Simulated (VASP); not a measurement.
# Ag in VASP: single point with RPBE

Aim: the single point of Ag with RPBE.

Everything below comes from runs of VASP 6.6.1. Logs are shortened: lines on timing, memory, paths and dates and some standing lists are left out, and cuts for length are marked.

### Step 1. The cell of the first run

The cell holds a slab with vacuum, 20 atoms: a = 8.180 Å, b = 5.784 Å, c = 26.172 Å, α = 90.00°, β = 90.00°, γ = 90.00°.

### Step 2. Single point, RPBE

File INCAR:

```
SYSTEM = Ag
PREC     = Accurate       ! precision mode
ENCUT    = 520            ! plane-wave cutoff, eV
EDIFF    = 1E-6           ! SCF threshold, eV
ISMEAR   = -1             ! smearing method
SIGMA    = 0.1            ! smearing width, eV
LREAL    = Auto         
LASPH    = .TRUE.         ! aspherical terms in the spheres
NELM     = 80             ! most SCF steps
ALGO     = Normal         ! electronic algorithm
ISIF     = 2              ! what is computed and relaxed
LWAVE    = .FALSE.        ! write WAVECAR
LCHARG   = .TRUE.         ! write CHGCAR
LDIPOL   = .TRUE.       
IDIPOL   = 3            
DIPOL    = 0.5 0.5 0.464
GGA      = RP             ! functional
LVHAR    = .TRUE.       
LVACPOTAV= .TRUE.       
NBANDS   = 126            ! bands
KPAR     = 4
```

File KPOINTS:

```
regular mesh
0
G
  4 5 1
  0 0 0
```

File POSCAR:

```
Ag
1.0
    8.1800000000      0.0000000000      0.0000000000
    0.0000000000      5.7841334702      0.0000000000
    0.0000000000      0.0000000000     26.1720937591
Ag
20
Direct
    0.0000000000      0.0000000000      0.3438777227
    0.2500000000      0.2500000000      0.3991286851
    0.0086803642     -0.0013686503      0.4604945799
    0.2500000000      0.2500000000      0.5196955846
   -0.0178321764      0.0012111155      0.5775234002
    0.0000000000      0.5000000000      0.3438777227
    0.2500000000      0.7500000000      0.3991286851
    0.0086803642      0.5013686503      0.4604945799
    0.2500000000      0.7500000000      0.6163574254
   -0.0178321764      0.4987888845      0.5775234002
    0.5000000000      0.0000000000      0.3438777227
    0.7500000000      0.2500000000      0.3991286851
    0.4913196358     -0.0013686503      0.4604945799
    0.7500000000      0.2500000000      0.5149462650
    0.5178321764      0.0012111155      0.5775234002
    0.5000000000      0.5000000000      0.3438777227
    0.7500000000      0.7500000000      0.3991286851
    0.4913196358      0.5013686503      0.4604945799
    0.7500000000      0.7500000000      0.5143504498
    0.5178321764      0.4987888845      0.5775234002
```

Potentials or basis: VASP PAW PBE potentials, release 64 (Ag).

On the command line:

```console
$ cat potpaw_PBE.64/Ag/POTCAR > POTCAR
$ mpirun -np 4 vasp_std > vasp.out
```

OUTCAR:

```text
SYSTEM = Ag
   PREC = Accurate
   ENCUT = 520
   EDIFF = 1E-6
   ISMEAR = -1
   LREAL = Auto
   LASPH = .TRUE.
   NELM = 80
   ISIF = 2
   GGA = RP

 ion  position               nearest neighbor table
   1  0.000  0.000  0.344-   6 2.89   6 2.89   7 2.89  12 2.89  17 2.89   2 2.89   3 3.05
   2  0.250  0.250  0.399-   7 2.89   7 2.89   1 2.89  11 2.89  16 2.89   6 2.89  13 2.93   8 2.93
                            18 2.93   3 2.93   4 3.16
   3  0.009  0.999  0.460-   8 2.88   4 2.90   8 2.91  19 2.92   7 2.92   2 2.93  14 2.94  17 3.02
                            12 3.03   1 3.05   5 3.07
   4  0.250  0.250  0.520-   3 2.90   8 2.90  13 2.90  18 2.90   5 3.03  15 3.03  10 3.03  20 3.03
                             2 3.16
   5  0.982  0.001  0.578-   9 2.82  10 2.88  14 2.89  10 2.91  19 2.91   4 3.03   3 3.07
   6  0.000  0.500  0.344-   1 2.89   1 2.89   7 2.89  12 2.89  17 2.89   2 2.89   8 3.05
   7  0.250  0.750  0.399-   2 2.89   2 2.89   6 2.89  11 2.89  16 2.89   1 2.89  13 2.92   8 2.92
                            18 2.92   3 2.92
   8  0.009  0.501  0.460-   3 2.88   4 2.90   3 2.91  19 2.92   7 2.92   2 2.93  14 2.94  17 3.02
                            12 3.03   6 3.05  10 3.07
   9  0.250  0.750  0.616-   5 2.82  10 2.82  15 2.82  20 2.82
  10  0.982  0.499  0.578-   9 2.82   5 2.88  14 2.89   5 2.91  19 2.91   4 3.03   8 3.07
  11  0.500  0.000  0.344-  16 2.89  16 2.89  12 2.89   2 2.89  17 2.89   7 2.89  13 3.05
  12  0.750  0.250  0.399-  17 2.89  17 2.89  11 2.89  16 2.89   1 2.89   6 2.89   8 3.03   3 3.03
                            18 3.03  13 3.03  14 3.03
  13  0.491  0.999  0.460-  18 2.88   4 2.90  18 2.91  19 2.92   7 2.92   2 2.93  14 2.94  17 3.02
                            12 3.03  11 3.05  15 3.07
  14  0.750  0.250  0.515-   5 2.89  10 2.89  15 2.89  20 2.89  19 2.89  19 2.89  18 2.94   3 2.94
                            13 2.94   8 2.94  12 3.03
  15  0.518  0.001  0.578-   9 2.82  20 2.88  14 2.89  20 2.91  19 2.91   4 3.03  13 3.07
  16  0.500  0.500  0.344-  11 2.89  11 2.89   2 2.89  12 2.89  17 2.89   7 2.89  18 3.05
  17  0.750  0.750  0.399-  12 2.89  12 2.89  11 2.89   1 2.89  16 2.89   6 2.89  19 3.02   3 3.02
                            18 3.02   8 3.02  13 3.02
  18  0.491  0.501  0.460-  13 2.88   4 2.90  13 2.91  19 2.92   7 2.92   2 2.93  14 2.94  17 3.02
                            12 3.03  16 3.05  20 3.07
  19  0.750  0.750  0.514-  14 2.89  14 2.89   5 2.91  15 2.91  20 2.91  10 2.91   3 2.92  18 2.92
                            13 2.92   8 2.92  17 3.02
  20  0.518  0.499  0.578-   9 2.82  15 2.88  14 2.89  15 2.91  19 2.91   4 3.03  18 3.07

  LATTYP: Found a simple orthorhombic cell.
 ALAT       =     5.7841334702
 B/A-ratio  =     1.4142135624
 C/A-ratio  =     4.5248080623

  Lattice vectors:

 A1 = (   0.0000000000,  -5.7841334702,   0.0000000000)
 A2 = (   8.1800000000,   0.0000000000,   0.0000000000)
 A3 = (   0.0000000000,   0.0000000000,  26.1720937591)

Analysis of symmetry for initial positions (statically):
=====================================================================
 Subroutine PRICEL returns:
 Original cell was already a primitive cell.

 Routine SETGRP: Setting up the symmetry group for a
 simple orthorhombic supercell.

 Subroutine GETGRP returns: Found  4 space group operations
 (whereof  1 operations were pure point group operations)
 out of a pool of  8 trial point group operations.

The static configuration has the point symmetry C_1 .
 The point group associated with its full space group is C_2v.

Analysis of symmetry for dynamics (positions and initial velocities):
=====================================================================
 Subroutine PRICEL returns:
 Original cell was already a primitive cell.

 Routine SETGRP: Setting up the symmetry group for a
 simple orthorhombic supercell.

 Subroutine GETGRP returns: Found  4 space group operations
 (whereof  1 operations were pure point group operations)
 out of a pool of  8 trial point group operations.

The dynamic configuration has the point symmetry C_1 .
 The point group associated with its full space group is C_2v.

 Subroutine INISYM returns: Found  4 space group operations
 (whereof  1 operations are pure point group operations),
 and found     1 'primitive' translations

----------------------------------------------------------------------------------------

                                     Primitive cell

  volume of cell :    1238.3120

  direct lattice vectors                    reciprocal lattice vectors
     8.180000000  0.000000000  0.000000000     0.122249389  0.000000000  0.000000000
     0.000000000  5.784133470  0.000000000     0.000000000  0.172886744  0.000000000
     0.000000000  0.000000000 26.172093759     0.000000000  0.000000000  0.038208636

  length of vectors
[... 64 lines left out ...]

  Shift w.r.t. Gamma in fractional coordinates (k-lattice)
     0.000000000  0.000000000  0.000000000

 Subroutine IBZKPT returns following result:
 ===========================================

 Found      9 irreducible k-points:

 Following reciprocal coordinates:
            Coordinates               Weight
  0.000000  0.000000  0.000000      1.000000
  0.250000  0.000000  0.000000      2.000000
  0.500000  0.000000  0.000000      1.000000
  0.000000  0.200000  0.000000      2.000000
  0.250000  0.200000  0.000000      4.000000
  0.500000  0.200000  0.000000      2.000000
  0.000000  0.400000  0.000000      2.000000
  0.250000  0.400000  0.000000      4.000000
  0.500000  0.400000  0.000000      2.000000
   k-points           NKPTS =      9   k-points in BZ     NKDIM =      9   number of bands    NBANDS=    126
   number of dos      NEDOS =    301   number of ions     NIONS =     20
   total plane-waves  NPLWV = 602112
   dimension x,y,z NGX =    64 NGY =   48 NGZ =  196
   dimension x,y,z NGXF=   128 NGYF=   96 NGZF=  392
   ions per type =              20
   NGX,Y,Z   is equivalent  to a cutoff of  13.01, 13.80, 12.45 a.u.
   NGXF,Y,Z  is equivalent  to a cutoff of  26.01, 27.59, 24.90 a.u.
 SYSTEM =  Ag
   PREC   = accura    normal or accurate (medium, high low for compatibility)
   ISTART =      0    job   : 0-new  1-cont  2-samecut
   ICHARG =      2    charge: 1-file 2-atom 10-const
   ISPIN  =      1    spin polarized calculation?
   LNONCOLLINEAR =      F non collinear calculations
   LSORBIT =      F    spin-orbit coupling
   LASPH  =      T    aspherical Exc in radial PAW
   ENCUT  =  520.0 eV  38.22 Ry    6.18 a.u.  15.21 10.75 48.66*2*pi/ulx,y,z
   NELM   =     80;   NELMIN=  2; NELMDL= -5     # of ELM steps
   EDIFF  = 0.1E-05   stopping-criterion for ELM
   LREAL  =      T    real-space projection
   EDIFFG = 0.1E-04   stopping-criterion for IOM
   NSW    =      0    number of steps for IOM
   IBRION =     -1    ionic relax: 0-MD 1-quasi-New 2-CG
   NFREE  =      0    steps in history (QN), initial steepest desc. (CG)
   ISIF   =      2    stress and relaxation
   ISYM   =      2    0-nonsym 1-usesym 2-fastsym
   POTIM  = 0.5000    time-step for ionic-motion
   TEBEG  =    0.0;   TEEND  =   0.0 temperature during run
   PSTRESS=    0.0 pullay stress
   NELECT =     220.0000    total number of electrons
   NUPDOWN=      -1.0000    fix difference up-down
   EMIN   =  10.00;   EMAX   =-10.00  energy-range for DOS
   EFERMI =   0.00;   METHOD = LEGACY
   ISMEAR =    -1;   SIGMA  =   0.10  broadening in eV -4-tet -1-fermi 0-gaus
   EFERMI_NEDOS =   21; number of points for ismear=-14 and -15
   IALGO  =     38    algorithm
   IMIX   =      4    mixing-type and parameters
     AMIX     =   0.40;   BMIX     =  1.00
     AMIX_MAG =   1.60;   BMIX_MAG =  1.00
  volume/ion in A,a.u.               =      61.92       417.83
  Fermi-wavevector in a.u.,A,eV,Ry     =   0.920320  1.739153 11.523993  0.846990
  Thomas-Fermi vector in A             =   2.045613
   LORBIT       =      0    0 simple, 1 ext, 2 COOP (PROOUT), +10 PAW based schemes
   GGA     = RP    functional components
   LHFCALC =     F    Hartree Fock is set to
   AEXX    =    0.0000 exact exchange contribution
   IVDW    =     0    specifies the selected vdW correction
   LEPSILON=     F    determine dielectric tensor
   LRPA    =     F    only Hartree local field effects (RPA)
 non-spin polarized calculation
  energy-cutoff  :      520.00
  volume of cell :     1238.31
 maximum number of plane-waves:     33399
 NGX is ok and might be reduce to    64
   NGX = 31   NGY = 21   NGZ = 97

 dipolmoment           0.000000      0.000000     -0.002850 electrons x Angstroem

 number of electron     219.9999968 magnetization

 dipolmoment           0.000000      0.000000      0.039554 electrons x Angstroem

 Free energy of the ion-electron system (eV)
  ---------------------------------------------------
  ext. energy  EPLUGINS =         0.00000000
  ---------------------------------------------------
  free energy    TOTEN  =       -39.33957849 eV

  energy without entropy =      -39.14330611  energy(sigma->0) =      -39.24144230

 E-fermi :  -0.5682     XC(G=0):  -4.1984

 val. band max:       -0.6433230802   @ k =   0.0000   0.4000   0.0000
 cond. band min:      -0.5507881077   @ k =   0.0000   0.0000   0.0000
 fundamental gap:      0.0925349725
 Fermi energy:        -0.5681741336

 k-point     1 :       0.0000    0.0000    0.0000
  band No.  band energies     occupation
      1      -7.2090      2.00000
      2      -6.5329      2.00000
      3      -6.4272      2.00000
      4      -6.4013      2.00000
      5      -6.3965      2.00000
      6      -6.3766      2.00000
[... 1114 lines left out ...]
    121       2.3584      0.00000
    122       2.5085      0.00000
 [bands above 122 left out]

------------------------ aborting loop because EDIFF is reached ----------------------------------------

  FORCE on cell =-STRESS in cart. coord.  units (eV):
  Direction    XX          YY          ZZ          XY          YZ          ZX
  --------------------------------------------------------------------------------------
  -------------------------------------------------------------------------------------
  Total       -1.8022955      1.8029527     -1.4032938      0.0000000      0.0000000      0.0000000
  in kB       -2.3318816      2.3327319     -1.8156374      0.0000000      0.0000000      0.0000000
  external PRESSURE =      -0.6049290 kB  Pullay stress =       0.0000000 kB

 VOLUME and BASIS-vectors are now :
 -----------------------------------------------------------------------------
  energy-cutoff  :      520.00
  volume of cell :     1238.31
      direct lattice vectors                 reciprocal lattice vectors
     8.180000000  0.000000000  0.000000000     0.122249389  0.000000000  0.000000000
     0.000000000  5.784133470  0.000000000     0.000000000  0.172886744  0.000000000
     0.000000000  0.000000000 26.172093759     0.000000000  0.000000000  0.038208636

 POSITION                                       TOTAL-FORCE (eV/Angst)
 -----------------------------------------------------------------------------------
      0.00000      0.00000      9.00000        -0.020229      0.014912     -0.010864
      2.04500      1.44603     10.44603         0.000000     -0.000000      0.026743
      0.07101      5.77622     12.05211         0.004273      0.011237      0.012618
      2.04500      1.44603     13.60152         0.000000     -0.000000      0.344061
      8.03413      0.00701     15.11500         0.073102      0.002937     -0.121476
      0.00000      2.89207      9.00000        -0.020229     -0.014912     -0.010864
[... 12 lines left out ...]
      6.13500      4.33810     13.46163         0.000000     -0.000000      0.078365
      4.23587      2.88506     15.11500        -0.073102     -0.002937     -0.121476
 -----------------------------------------------------------------------------------
    total drift:                                0.000000      0.000000      0.018703

  FREE ENERGIE OF THE ION-ELECTRON SYSTEM (eV)
  ---------------------------------------------------
  free  energy   TOTEN  =       -39.3395784926 eV

  energy  without entropy=      -39.1433061146  energy(sigma->0) =      -39.24144230

 vacuum level on the upper side and lower side of the slab         3.557         3.406
```

It took 16 min on 4 MPI ranks of Intel Xeon Platinum 8488C (Sapphire Rapids), shared host; peak memory 1.6 GiB.

What came out:

* Free energy: -39.3396 eV
* Largest force: 0.344 eV/Å
* Band gap on the k mesh: zero (bands 110 and 111 overlap by 0.70 eV)

Forces in eV/Å, atoms in the order of the input:
```
Ag  -0.020  0.015 -0.011
Ag   0.000  0.000  0.027
Ag   0.004  0.011  0.013
Ag   0.000  0.000  0.344
Ag   0.073  0.003 -0.121
Ag  -0.020 -0.015 -0.011
Ag   0.000  0.000 -0.042
Ag   0.004 -0.011  0.013
Ag   0.000  0.000 -0.114
Ag   0.073 -0.003 -0.121
Ag   0.020  0.015 -0.011
Ag   0.000  0.000  0.001
Ag  -0.004  0.011  0.013
Ag   0.000  0.000  0.076
Ag  -0.073  0.003 -0.121
Ag   0.020 -0.015 -0.011
Ag   0.000  0.000  0.108
Ag  -0.004 -0.011  0.013
Ag   0.000  0.000  0.078
Ag  -0.073 -0.003 -0.121
```

Caveat: the PAW data sets were made with another functional, which shifts forces and pressure a little.

The gap in the log of VASP goes by the Fermi energy; the results here count the filled bands.